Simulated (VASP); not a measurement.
All values below come from r2SCAN meta-GGA, VASP's PBE PAW potentials (set 64) (plane waves; VASP).

The input files of a VASP run:

**POSCAR**
```
AlB2
1
    1.4942341747    -2.5880890536     0.0000000000
    1.4942341747     2.5880890536     0.0000000000
    0.0000000000     0.0000000000     3.2706443878
Al B
1 2
Direct
  0.0000000000   0.0000000000   1.0000000000
  0.3333330000   0.6666670000   0.5000000000
  0.6666670000   0.3333330000   0.5000000000
```

**INCAR**
```
SYSTEM = AlB2
PREC = Accurate
ENCUT = 520
EDIFF = 1E-7
NELM = 100
ALGO = Normal
LREAL = .FALSE.
LASPH = .TRUE.
ISMEAR = 1
SIGMA = 0.1
METAGGA = R2SCAN
LMIXTAU = .TRUE.
LWAVE = .FALSE.
LCHARG = .FALSE.
ISIF = 4
IBRION = 2
NSW = 30
EDIFFG = -0.01
```

**KPOINTS**
```
Automatic mesh
0
Gamma
12 12 9
0 0 0
```

POTCAR, in this order: Al B (PBE.64 set). Program: vasp_std.

The resulting files:

### OSZICAR
```
       N       E                     dE             d eps       ncg     rms          rms(c)
DAV:   1     0.220525947953E+01    0.22053E+01   -0.40445E+03  1592   0.904E+02
DAV:   2    -0.237439331452E+02   -0.25949E+02   -0.24909E+02  2096   0.131E+02
DAV:   3    -0.241358928612E+02   -0.39196E+00   -0.36962E+00  2104   0.179E+01
DAV:   4    -0.241371497261E+02   -0.12569E-02   -0.12469E-02  2328   0.770E-01
DAV:   5    -0.241371508728E+02   -0.11467E-05   -0.11464E-05  2144   0.180E-02    0.617E+00
DAV:   6    -0.216741560531E+02    0.24630E+01   -0.33114E+00  1776   0.131E+01    0.320E+00
DAV:   7    -0.214955714338E+02    0.17858E+00   -0.66670E-01  2128   0.596E+00    0.973E-01
DAV:   8    -0.214891382315E+02    0.64332E-02   -0.21637E-01  1832   0.497E+00    0.565E-01
DAV:   9    -0.215702077951E+02   -0.81070E-01   -0.54307E-02  1616   0.236E+00    0.235E-01
DAV:  10    -0.215734537588E+02   -0.32460E-02   -0.13167E-02  1808   0.131E+00    0.142E-01
DAV:  11    -0.215709643305E+02    0.24894E-02   -0.22575E-03  1688   0.603E-01    0.439E-02
DAV:  12    -0.215709172096E+02    0.47121E-04   -0.48164E-04  1816   0.283E-01    0.941E-03
DAV:  13    -0.215708026301E+02    0.11458E-03   -0.64031E-05  1928   0.108E-01    0.386E-03
DAV:  14    -0.215708083711E+02   -0.57409E-05   -0.52011E-06  1992   0.287E-02    0.176E-03
DAV:  15    -0.215708062360E+02    0.21351E-05   -0.13160E-06  1800   0.157E-02    0.112E-03
DAV:  16    -0.215708070454E+02   -0.80938E-06   -0.19862E-07  1648   0.660E-03    0.452E-04
DAV:  17    -0.215708068125E+02    0.23292E-06   -0.19997E-08   960   0.169E-03    0.180E-04
DAV:  18    -0.215708070177E+02   -0.20524E-06   -0.16993E-08   896   0.132E-03    0.947E-05
DAV:  19    -0.215708069519E+02    0.65829E-07   -0.28601E-09   872   0.641E-04
   1 F= -.21570807E+02 E0= -.21570936E+02  d E =-.215708E+02
       N       E                     dE             d eps       ncg     rms          rms(c)
DAV:   1    -0.215709379032E+02   -0.13089E-03   -0.44050E-03  2152   0.596E-01    0.407E-02
DAV:   2    -0.215708707160E+02    0.67187E-04   -0.17734E-04  1936   0.100E-01    0.222E-02
DAV:   3    -0.215708558955E+02    0.14821E-04   -0.79880E-05  1912   0.574E-02    0.562E-03
DAV:   4    -0.215708550462E+02    0.84925E-06   -0.24034E-06  1848   0.215E-02    0.300E-03
DAV:   5    -0.215708484533E+02    0.65929E-05   -0.10573E-05  1744   0.395E-02    0.184E-03
DAV:   6    -0.215708537314E+02   -0.52781E-05   -0.22886E-06  1648   0.182E-02    0.978E-04
DAV:   7    -0.215708545353E+02   -0.80389E-06   -0.43130E-07  1816   0.872E-03    0.271E-04
DAV:   8    -0.215708545978E+02   -0.62526E-07   -0.39007E-08   792   0.224E-03
   2 F= -.21570855E+02 E0= -.21570949E+02  d E =-.476460E-04
       N       E                     dE             d eps       ncg     rms          rms(c)
DAV:   1    -0.215709223231E+02   -0.67788E-04   -0.77401E-04  2160   0.250E-01    0.170E-02
DAV:   2    -0.215709090545E+02    0.13269E-04   -0.31316E-05  1944   0.420E-02    0.924E-03
DAV:   3    -0.215709065189E+02    0.25356E-05   -0.14315E-05  1920   0.243E-02    0.231E-03
DAV:   4    -0.215709069434E+02   -0.42443E-06   -0.45064E-07  1840   0.931E-03    0.124E-03
DAV:   5    -0.215709069224E+02    0.20916E-07   -0.19198E-06  1760   0.167E-02    0.763E-04
DAV:   6    -0.215709076478E+02   -0.72538E-06   -0.39376E-07  1560   0.749E-03    0.409E-04
DAV:   7    -0.215709075913E+02    0.56519E-07   -0.81020E-08   832   0.381E-03
   3 F= -.21570908E+02 E0= -.21571027E+02  d E =-.100639E-03
```

**OUTCAR**
```
------------------------ aborting loop because EDIFF is reached ----------------------------------------
  FORCE on cell =-STRESS in cart. coord.  units (eV):
  Direction    XX          YY          ZZ          XY          YZ          ZX
  --------------------------------------------------------------------------------------
  Total       -0.0191609     -0.0191609     -0.0197250     -0.0000000     -0.0000000      0.0000000
  in kB       -1.2135735     -1.2135731     -1.2492986     -0.0000000     -0.0000000      0.0000000
  external PRESSURE =      -1.2254818 kB  Pullay stress =       0.0000000 kB
  volume of cell :       25.30
      direct lattice vectors                 reciprocal lattice vectors
     1.495069121 -2.589535221  0.000000000     0.334432698 -0.193084842  0.000000000
     1.495069121  2.589535221 -0.000000000     0.334432698  0.193084842  0.000000000
    -0.000000000 -0.000000000  3.266992319     0.000000000  0.000000000  0.306091935
 POSITION                                       TOTAL-FORCE (eV/Angst)
 -----------------------------------------------------------------------------------
     -0.00000     -0.00000      0.00000        -0.000000     -0.000000      0.000000
      1.49507      0.86318      1.63350        -0.000000     -0.000000      0.000000
      1.49507     -0.86318      1.63350         0.000000      0.000000     -0.000000
 -----------------------------------------------------------------------------------
    total drift:                                0.000000     -0.000000      0.000000
  FREE ENERGIE OF THE ION-ELECTRON SYSTEM (eV)
  ---------------------------------------------------
  free  energy   TOTEN  =       -21.5709075913 eV

  energy  without entropy=      -21.5712664042  energy(sigma->0) =      -21.57102720

 reached required accuracy - stopping structural energy minimisation
```
(Selected blocks of OUTCAR.)

### CONTCAR
```
AlB2
   1.00000000000000
     1.4950691205273101   -2.5895352214522598    0.0000000000000000
     1.4950691205273101    2.5895352214522598   -0.0000000000000000
    -0.0000000000000000   -0.0000000000000000    3.2669923186699434
  Al              B
     1     2
Direct
     0.0000000000000000    0.0000000000000000    0.0000000000000000
     0.3333330000000032    0.6666669999999968    0.5000000000000000
     0.6666669999999968    0.3333330000000032    0.5000000000000000
```

The compound is AlB2 in the AlB2 type structure. This run relaxes it. Symmetry was kept, so distortions that lower it aren't found. The electron count is odd and the run is not spin-polarised, which forces a metal.
